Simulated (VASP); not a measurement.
Input:

```
Pd
1.0
    2.78367     0.00000     0.00000
   -1.39183     2.41073     0.00000
    0.00000     0.00000     4.62889
Pd
2
Direct
  0.66667   0.33333   0.75000
  0.33333   0.66667   0.25000
```

These are LDA (Ceperley-Alder, Perdew-Zunger), VASP's LDA PAW potentials (set 64) (plane waves; VASP) values and carry that method's errors. Numerical set-up: 400 eV cut-off, 14×14×7 Γ-centred mesh, first-order Methfessel-Paxton smearing of 0.10 eV, potentials Pd.

Energy and stress use the plane-wave basis of the starting cell. The run has a spin-polarised start.

Q: The ions, cell shape and volume are relaxed. Give the cell that the relaxation ends in.

A: 
```
Pd
1.0
    2.69298     0.00000     0.00000
   -1.34649     2.33219     0.00000
    0.00000     0.00000     4.52470
Pd
2
Direct
  0.66667   0.33333   0.75000
  0.33333   0.66667   0.25000
```
Space group P6_3/mmc (194), at a tolerance of 0.03 Å. The cell ends with 0.00 μB, on the sites 0.00 0.00 μB.

Q: How do energy and volume change from the first to the last step?

A: The energy (σ→0) changes by -71.7 meV/atom and the volume by -8.5 %, in 9 ionic steps.

```
step  E(σ→0) (eV)  max force (eV/Å)  pressure (GPa)  volume (Å³)
----  -----------  ----------------  --------------  -----------
1        -12.7703             0.000          -15.65        31.06
2        -12.4580             0.000           45.63        24.73
3        -12.9124             0.000           -0.86        28.52
4        -12.9126             0.000           -0.18        28.44
5        -12.9126             0.000            0.19        28.38
6        -12.9136             0.000            0.33        28.37
7        -12.9137             0.000            0.39        28.37
8        -12.9136             0.000           -0.70        28.50
9        -12.9138             0.000            0.00        28.42
```

The structure comes from a computed database's Pd entry (P6_3/mmc); it is a hypothetical hcp form, as palladium's stable phase is fcc. This run relaxes it. Symmetry was kept, so distortions that lower it aren't found.
